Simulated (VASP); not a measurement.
La2O3 (a-type): the band gap from VASP (plane waves, PAW) at several levels of theory. Gaps are without spin-orbit coupling. Each level names its cell: its own relaxed one, PBE's, or the starting one. A gap is the smallest over the k-mesh and a band path; hybrids may have named points in place of the path, and GW has the mesh alone.

| level | band gap (eV) |
|---|---|
| PBEsol (own cell) | 3.78 |
| r2SCAN (own cell) | 4.24 |

The cell of the PBEsol (own cell) run:

```
La2O3
1.0
    1.95190    -3.38079     0.00000
    1.95190     3.38079     0.00000
    0.00000     0.00000     6.04143
La O
2 3
Direct
  0.33333   0.66667   0.24547
  0.66667   0.33333   0.75453
  0.00000   0.00000   0.00000
  0.33333   0.66667   0.64572
  0.66667   0.33333   0.35428
```

Only levels that ran to the end are used. Left out are those held back, those with too coarse a band path, GW runs whose mesh misses a band edge, hybrids' fits of cells that aren't cubic and levels without matching references; a question may draw on a part of the rest.

The compound is La2O3 in the a-type structure.
